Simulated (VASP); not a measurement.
# Fe in VASP: relaxation of the atoms with PBE+D3(BJ)

Aim: the relaxation of the atoms of Fe with PBE+D3(BJ).

Everything below comes from runs of VASP 6.6.1. Logs are shortened: lines on timing, memory, paths and dates and some standing lists are left out, and cuts for length are marked.

## 1. The cell of the first run

The cell holds a slab with vacuum, 11 atoms: a = 4.059 Å, b = 4.059 Å, c = 25.285 Å, α = 90.00°, β = 90.00°, γ = 120.00°.

## 2. Relaxation of the atoms, PBE+D3(BJ), collinear spin, ferromagnetic start

Input file INCAR:

```
PREC     = Accurate       # precision mode
ENCUT    = 520            # plane-wave cutoff, eV
EDIFF    = 1E-6           # SCF threshold, eV
ISMEAR   = -1             # smearing method
SIGMA    = 0.1            # smearing width, eV
LREAL    = False          # projectors in reciprocal space
LASPH    = True           # aspherical terms in the spheres
NELM     = 150            # most SCF steps
ALGO     = Normal         # electronic algorithm
ISIF     = 2              # what is computed and relaxed
LWAVE    = False          # write WAVECAR
LCHARG   = False          # write CHGCAR
ISPIN    = 2              # spin polarisation
MAGMOM   = 2.5 2.5 2.5 2.5 2.5 2.5 2.5 2.5 2.5 2.5 2.5 # initial moments
LORBIT   = 11             # projections on sites
LMAXMIX  = 4              # l up to which the mixer works
LDIPOL   = True         
IDIPOL   = 3            
DIPOL    = 0.5 0.5 0.500
GGA      = PE             # functional
IVDW     = 12             # dispersion correction
IBRION   = 2              # ionic algorithm
NSW      = 100            # ionic steps
EDIFFG   = -0.015         # ionic threshold
KPAR     = 8
```

Input file KPOINTS:

```
regular mesh
0
Gamma
  8 8 1
```

Input file POSCAR:

```
Fe
1.0
    4.0587929200      0.0000000000      0.0000000000
   -2.0293964600      3.5150177800      0.0000000000
    0.0000000000      0.0000000000     25.2849763629
Fe
11
Selective dynamics
Direct
    0.0000000000      0.0000000000      0.3361680026  F F F
    0.6666666700      0.3333333300      0.3689344021  F F F
    0.3333333300      0.6666666700      0.4017008016  F F F
    0.0000000000      0.0000000000      0.4344672010  T T T
    0.6666666700      0.3333333300      0.4672336005  T T T
    0.3333333300      0.6666666700      0.5000000000  T T T
    0.0000000000      0.0000000000      0.5327663995  T T T
    0.6666666700      0.3333333300      0.5655327990  T T T
    0.3333333300      0.6666666700      0.5982991984  T T T
    0.0000000000      0.0000000000      0.6310655979  T T T
    0.6666666700      0.3333333300      0.6638319974  T T T
```

Potentials or basis: VASP PAW PBE potentials, release 64 (Fe).

Launch:

```
$ cat potpaw_PBE.64/Fe/POTCAR > POTCAR
$ mpirun -np 8 vasp_std > vasp.out
```

OUTCAR:

```text
PREC = Accurate
   ENCUT = 520
   EDIFF = 1E-6
   ISMEAR = -1
   LREAL = False
   LASPH = True
   NELM = 150
   ISIF = 2
   ISPIN = 2
   LORBIT = 11
   GGA = PE
   IVDW = 12
   IBRION = 2
   NSW = 100
   EDIFFG = -0.015
 IVDW          = 12

 ion  position               nearest neighbor table
   1  0.000  0.000  0.336-   2 2.49   4 2.49   2 2.49   2 2.49   3 2.87   3 2.87   3 2.87
   2  0.667  0.333  0.369-   3 2.49   1 2.49   3 2.49   5 2.49   1 2.49   1 2.49   3 2.49   4 2.87
                             4 2.87   4 2.87
   3  0.333  0.667  0.402-   4 2.49   2 2.49   2 2.49   6 2.49   4 2.49   4 2.49   2 2.49   5 2.87
                             5 2.87   1 2.87   1 2.87   1 2.87   5 2.87
   4  0.000  0.000  0.434-   3 2.49   5 2.49   1 2.49   7 2.49   3 2.49   5 2.49   3 2.49   5 2.49
                             2 2.87   6 2.87   2 2.87   2 2.87   6 2.87   6 2.87
   5  0.667  0.333  0.467-   6 2.49   4 2.49   6 2.49   2 2.49   8 2.49   4 2.49   4 2.49   6 2.49
                             3 2.87   3 2.87   7 2.87   7 2.87   7 2.87   3 2.87
   6  0.333  0.667  0.500-   7 2.49   5 2.49   5 2.49   9 2.49   3 2.49   7 2.49   7 2.49   5 2.49
                             4 2.87   8 2.87   8 2.87   4 2.87   4 2.87   8 2.87
   7  0.000  0.000  0.533-   6 2.49   8 2.49  10 2.49   4 2.49   6 2.49   8 2.49   6 2.49   8 2.49
                             9 2.87   5 2.87   9 2.87   9 2.87   5 2.87   5 2.87
   8  0.667  0.333  0.566-   9 2.49   7 2.49   9 2.49  11 2.49   5 2.49   7 2.49   7 2.49   9 2.49
                            10 2.87   6 2.87   6 2.87  10 2.87  10 2.87   6 2.87
   9  0.333  0.667  0.598-   8 2.49  10 2.49   8 2.49   6 2.49  10 2.49  10 2.49   8 2.49   7 2.87
                            11 2.87  11 2.87   7 2.87   7 2.87  11 2.87
  10  0.000  0.000  0.631-   9 2.49  11 2.49   7 2.49   9 2.49  11 2.49   9 2.49  11 2.49   8 2.87
                             8 2.87   8 2.87
  11  0.667  0.333  0.664-  10 2.49   8 2.49  10 2.49  10 2.49   9 2.87   9 2.87   9 2.87

  LATTYP: Found a hexagonal cell.
 ALAT       =     4.0587929200
 C/A-ratio  =     6.2296788383

  Lattice vectors:

 A1 = (   4.0587929200,   0.0000000000,   0.0000000000)
 A2 = (  -2.0293964600,   3.5150177800,   0.0000000000)
 A3 = (   0.0000000000,   0.0000000000,  25.2849763629)

Analysis of symmetry for initial positions (statically):
=====================================================================
 Subroutine PRICEL returns:
 Original cell was already a primitive cell.

 Routine SETGRP: Setting up the symmetry group for a
 hexagonal supercell.

 Subroutine GETGRP returns: Found 12 space group operations
 (whereof  6 operations were pure point group operations)
 out of a pool of 24 trial point group operations.

The static configuration has the point symmetry C_3v.
 The point group associated with its full space group is D_3d.

Analysis of symmetry for dynamics (positions and initial velocities):
=====================================================================
 Subroutine PRICEL returns:
 Original cell was already a primitive cell.

 Routine SETGRP: Setting up the symmetry group for a
 hexagonal supercell.

 Subroutine GETGRP returns: Found 12 space group operations
 (whereof  6 operations were pure point group operations)
 out of a pool of 24 trial point group operations.

The dynamic configuration has the point symmetry C_3v.
 The point group associated with its full space group is D_3d.

Analysis of constrained symmetry for selective dynamics:
=====================================================================
 Subroutine PRICEL returns:
 Original cell was already a primitive cell.

 Routine SETGRP: Setting up the symmetry group for a
 hexagonal supercell.

 Subroutine GETGRP returns: Found  6 space group operations
 (whereof  6 operations were pure point group operations)
 out of a pool of 24 trial point group operations.

The constrained configuration has the point symmetry C_3v.

Analysis of structural, dynamic, and magnetic symmetry:
=====================================================================
 Subroutine PRICEL returns:
 Original cell was already a primitive cell.

 Routine SETGRP: Setting up the symmetry group for a
 hexagonal supercell.

 Subroutine GETGRP returns: Found  6 space group operations
 (whereof  6 operations were pure point group operations)
 out of a pool of 24 trial point group operations.

The overall configuration has the point symmetry C_3v.

 Subroutine INISYM returns: Found  6 space group operations
[... 106 lines left out ...]
   ISIF   =      2    stress and relaxation
   ISYM   =      2    0-nonsym 1-usesym 2-fastsym
   POTIM  = 0.5000    time-step for ionic-motion
   TEBEG  =    0.0;   TEEND  =   0.0 temperature during run
   PSTRESS=    0.0 pullay stress
   NELECT =      88.0000    total number of electrons
   NUPDOWN=      -1.0000    fix difference up-down
   EMIN   =  10.00;   EMAX   =-10.00  energy-range for DOS
   EFERMI =   0.00;   METHOD = LEGACY
   ISMEAR =    -1;   SIGMA  =   0.10  broadening in eV -4-tet -1-fermi 0-gaus
   EFERMI_NEDOS =   21; number of points for ismear=-14 and -15
   IALGO  =     38    algorithm
   IMIX   =      4    mixing-type and parameters
     AMIX     =   0.40;   BMIX     =  1.00
     AMIX_MAG =   1.60;   BMIX_MAG =  1.00
  volume/ion in A,a.u.               =      32.79       221.30
  Fermi-wavevector in a.u.,A,eV,Ry     =   1.022916  1.933031 14.236559  1.046358
  Thomas-Fermi vector in A             =   2.156621
   LORBIT       =     11    0 simple, 1 ext, 2 COOP (PROOUT), +10 PAW based schemes
   GGA     = PE    functional components
   LHFCALC =     F    Hartree Fock is set to
   AEXX    =    0.0000 exact exchange contribution
   IVDW    =    12    specifies the selected vdW correction
   LEPSILON=     F    determine dielectric tensor
   LRPA    =     F    only Hartree local field effects (RPA)
 conjugate gradient relaxation of ions
 spin polarized calculation
  energy-cutoff  :      520.00
  volume of cell :      360.73
 maximum number of plane-waves:      9771
   NGX = 15   NGY = 15   NGZ = 95

--------------------------------------- Ionic step        1  -------------------------------------------

 number of electron      88.0000077 magnetization      28.1763215

 Free energy of the ion-electron system (eV)
  ---------------------------------------------------
  ext. energy  EPLUGINS =         0.00000000
  ---------------------------------------------------
  free energy    TOTEN  =       -85.83924471 eV

  energy without entropy =      -85.43085616  energy(sigma->0) =      -85.63505043

------------------------ aborting loop because EDIFF is reached ----------------------------------------

 Edisp (eV)   -3.07115

 E8    (eV) :    -1.4172
[... 132 lines left out ...]
  FREE ENERGIE OF THE ION-ELECTRON SYSTEM (eV)
  ---------------------------------------------------
  free  energy   TOTEN  =       -89.0352309500 eV

  energy  without entropy=      -88.6253225899  energy(sigma->0) =      -88.83027677

 dipolmoment           0.000000      0.000000     -0.028283 electrons x Angstroem

 vacuum level on the upper side and lower side of the slab       (xc-potential included)        -0.033        -0.108

[... ionic steps 4 to 28 ...]

--------------------------------------- Ionic step       29  -------------------------------------------

 number of electron      88.0000074 magnetization      27.2017876

------------------------ aborting loop because EDIFF is reached ----------------------------------------
[... 93 lines left out ...]
--------------------------------------- Ionic step       31  -------------------------------------------

 number of electron      88.0000076 magnetization      27.2032142

 dipolmoment           0.000000      0.000000      0.008016 electrons x Angstroem

 Free energy of the ion-electron system (eV)
  ---------------------------------------------------
  ext. energy  EPLUGINS =         0.00000000
  ---------------------------------------------------
  free energy    TOTEN  =       -85.98034480 eV

  energy without entropy =      -85.56106753  energy(sigma->0) =      -85.77070617

 E-fermi :  -0.4190     XC(G=0):  -5.4330

 val. band max:       -0.4256630756   @ k =   0.2500  -0.0000   0.0000
 cond. band min:      -0.4188782138   @ k =   0.3750   0.2500   0.0000
 fundamental gap:      0.0067848618
 Fermi energy:        -0.4190474896

 spin component 1

 k-point     1 :       0.0000    0.0000    0.0000
  band No.  band energies     occupation
      1      -8.4174      1.00000
      2      -7.3233      1.00000
      3      -5.7325      1.00000
      4      -5.0527      1.00000
      5      -5.0527      1.00000
      6      -4.6327      1.00000
[... 579 lines left out ...]
     55      -0.7368      0.95999
     56      -0.5383      0.76725
 Fermi energy:        -0.4190474896

 spin component 2

 k-point     1 :       0.0000    0.0000    0.0000
  band No.  band energies     occupation
      1      -8.2186      1.00000
      2      -7.0593      1.00000
      3      -5.3391      1.00000
      4      -3.5609      1.00000
      5      -3.1753      1.00000
      6      -3.1753      1.00000
[... 579 lines left out ...]
     55       1.6518      0.00000
     56       1.8642      0.00000
 [bands above 56 left out]

------------------------ aborting loop because EDIFF is reached ----------------------------------------

 vacuum level on the upper side and lower side of the slab       (xc-potential included)         0.088        -0.000

 Edisp (eV)   -3.14896

 E8    (eV) :    -1.4555

  FORCE on cell =-STRESS in cart. coord.  units (eV):
  Direction    XX          YY          ZZ          XY          YZ          ZX
  --------------------------------------------------------------------------------------
  -------------------------------------------------------------------------------------
  Total      -7.01291    -7.01291    -1.52855     0.00000     0.00000     0.00000
  in kB     -31.14742   -31.14742    -6.78894     0.00000     0.00000     0.00000
  external pressure =      -23.03 kB  Pullay stress =        0.00 kB
[... 26 lines left out ...]
  FREE ENERGIE OF THE ION-ELECTRON SYSTEM (eV)
  ---------------------------------------------------
  free  energy   TOTEN  =       -89.1293058086 eV

  energy  without entropy=      -88.7100285350  energy(sigma->0) =      -88.91966717

 reached required accuracy - stopping structural energy minimisation

 vacuum level on the upper side and lower side of the slab         3.458         3.338

 total charge

# of ion       s       p       d       tot
------------------------------------------
    1        0.449   0.259   6.190   6.898
    2        0.477   0.425   6.247   7.149
    3        0.475   0.487   6.202   7.164
    4        0.482   0.527   6.252   7.260
    5        0.483   0.527   6.238   7.248
    6        0.477   0.525   6.240   7.242
    7        0.484   0.526   6.252   7.262
    8        0.484   0.535   6.251   7.271
    9        0.475   0.490   6.199   7.164
   10        0.492   0.450   6.275   7.216
   11        0.467   0.291   6.211   6.969
--------------------------------------------------
tot          5.244   5.042  68.558  78.843

 magnetization (x)

# of ion       s       p       d       tot
------------------------------------------
    1        0.013   0.009   2.861   2.883
    2       -0.009  -0.019   2.467   2.440
    3       -0.010  -0.042   2.535   2.483
    4       -0.014  -0.054   2.338   2.270
    5       -0.013  -0.057   2.345   2.276
    6       -0.016  -0.055   2.326   2.254
    7       -0.013  -0.054   2.304   2.237
    8       -0.015  -0.056   2.339   2.268
    9       -0.009  -0.045   2.533   2.480
   10       -0.010  -0.020   2.364   2.335
   11        0.007   0.007   2.805   2.820
--------------------------------------------------
tot         -0.088  -0.386  27.218  26.745
```

Run time: 1.7 h. Hardware: 8 MPI ranks of Intel Xeon 6975P-C (Granite Rapids), shared host; peak memory 0.82 GiB.

What came out:

```
Free energy                                           : -89.1293 eV
Energy gained by relaxing                             : 19.9 meV/atom
Ionic steps                                           : 31
Net moment                                            : 27.20 μB per cell
Site moments                                          : Fe +2.88, +2.44, +2.48, +2.27, +2.28, +2.25, +2.24, +2.33, +2.82 (each value once) μB
Valence electrons inside the program's atomic spheres : Fe 6.90, 7.15, 7.16, 7.26, 7.25, 7.24, 7.27, 7.22, 6.97 (each value once)
Dispersion energy per atom                            : -0.286 eV
```

The path:
| step | energy change (eV) | largest force on free atoms (eV/Å) | pressure (GPa) |
| --- | --- | --- | --- |
| 1 | 0.0000 | 0.9441 | -4.03 |
| 2 | -0.0691 | 0.7334 | -3.89 |
| 3 | -0.1248 | 0.4352 | -3.51 |
| 4 | -0.1386 | 0.7868 | -2.70 |
| 5 | -0.1386 | 0.8048 | -2.68 |
| 6 | -0.1435 | 0.6268 | -2.88 |
| 7 | -0.1533 | 0.3225 | -3.20 |
| 8 | -0.1561 | 0.3628 | -3.29 |
| 9 | -0.1574 | 0.2862 | -3.30 |
| 10 | -0.1594 | 0.2727 | -3.27 |
| 11 | -0.1650 | 0.2557 | -3.19 |
| 12 | -0.1745 | 0.2931 | -3.00 |
| 13 | -0.1851 | 0.5488 | -2.29 |
| 14 | -0.1882 | 0.3722 | -2.53 |
| 15 | -0.1932 | 0.3733 | -2.75 |
| 16 | -0.1966 | 0.3801 | -2.70 |
| 17 | -0.2009 | 0.3380 | -2.65 |
| 18 | -0.2101 | 0.2638 | -2.52 |
| 19 | -0.2114 | 0.2641 | -2.22 |
| 20 | -0.2138 | 0.2660 | -2.37 |
| 21 | -0.2163 | 0.1716 | -2.32 |
| 22 | -0.2171 | 0.3738 | -2.00 |
| 23 | -0.2173 | 0.1400 | -2.19 |
| 24 | -0.2173 | 0.1894 | -2.16 |
| 25 | -0.2184 | 0.0580 | -2.27 |
| 26 | -0.2186 | 0.0787 | -2.35 |
| 27 | -0.2186 | 0.0665 | -2.34 |
| 28 | -0.2189 | 0.0373 | -2.29 |
| 29 | -0.2188 | 0.0350 | -2.29 |
| 30 | -0.2189 | 0.0197 | -2.29 |
| 31 | -0.2189 | 0.0134 | -2.30 |

Final structure:
```
Fe
1.0
     4.05879    0.00000    0.00000
    -2.02940    3.51502    0.00000
     0.00000    0.00000   25.28498
Fe
11
Direct
  0.00000 0.00000 0.33617
  0.66667 0.33333 0.36893
  0.33333 0.66667 0.40170
  0.00000 0.00000 0.43075
  0.66667 0.33333 0.46369
  0.33333 0.66667 0.49655
  0.00000 0.00000 0.52716
  0.66667 0.33333 0.55929
  0.33333 0.66667 0.59405
  0.00000 0.00000 0.62050
  0.66667 0.33333 0.65089
```
